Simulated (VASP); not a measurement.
OSZICAR of a VASP run on Sn5Ge3 (ordered alloy cell):

File OSZICAR:
```
       N       E                     dE             d eps       ncg     rms          rms(c)
DAV:   1     0.142512336888E+04    0.14251E+04   -0.44228E+04  8884   0.286E+03
DAV:   2     0.314738304507E+03   -0.11104E+04   -0.10690E+04  7504   0.856E+02
DAV:   3     0.566486323897E+01   -0.30907E+03   -0.29493E+03  7794   0.282E+02
DAV:   4    -0.311396869722E+02   -0.36805E+02   -0.35788E+02  8540   0.105E+02
DAV:   5    -0.328540098686E+02   -0.17143E+01   -0.16983E+01  8332   0.241E+01    0.649E+00
DAV:   6    -0.327226579698E+02    0.13135E+00   -0.75281E-01 11866   0.554E+00    0.353E+00
DAV:   7    -0.326517526349E+02    0.70905E-01   -0.22385E-01  8300   0.316E+00    0.175E+00
DAV:   8    -0.326536137065E+02   -0.18611E-02   -0.27184E-02  9572   0.141E+00    0.353E-01
DAV:   9    -0.326567764584E+02   -0.31628E-02   -0.97107E-03  8658   0.723E-01    0.141E-01
DAV:  10    -0.326577934898E+02   -0.10170E-02   -0.26413E-03  8084   0.449E-01    0.661E-02
DAV:  11    -0.326583022122E+02   -0.50872E-03   -0.60765E-04  8904   0.230E-01    0.274E-02
DAV:  12    -0.326583857068E+02   -0.83495E-04   -0.12999E-04  9580   0.810E-02    0.158E-02
DAV:  13    -0.326584024212E+02   -0.16714E-04   -0.22594E-05  7760   0.272E-02    0.676E-03
DAV:  14    -0.326584071708E+02   -0.47496E-05   -0.96570E-06  7868   0.150E-02    0.216E-03
DAV:  15    -0.326584080210E+02   -0.85023E-06   -0.58413E-07  5344   0.750E-03
   1 F= -.32658408E+02 E0= -.32657949E+02  d E =-.917368E-03  mag=    -0.0000    -0.0000    -0.0000
```

Problem. Which electronic solver shows in the log?

Solution. It is blocked Davidson (ALGO = Normal, or the opening steps of other solvers). The INCAR had ALGO = Normal.

Problem. How was spin treated?

Solution. With non-collinear spinors: mag has three components.

Problem. Can the final energy be trusted as converged?

Solution. Self-consistency was reached. It stopped with EDIFF = 1E-6, NELM = 100 (PBE GGA with spin-orbit coupling, plane waves, VASP's PBE PAW potentials (set 64)).
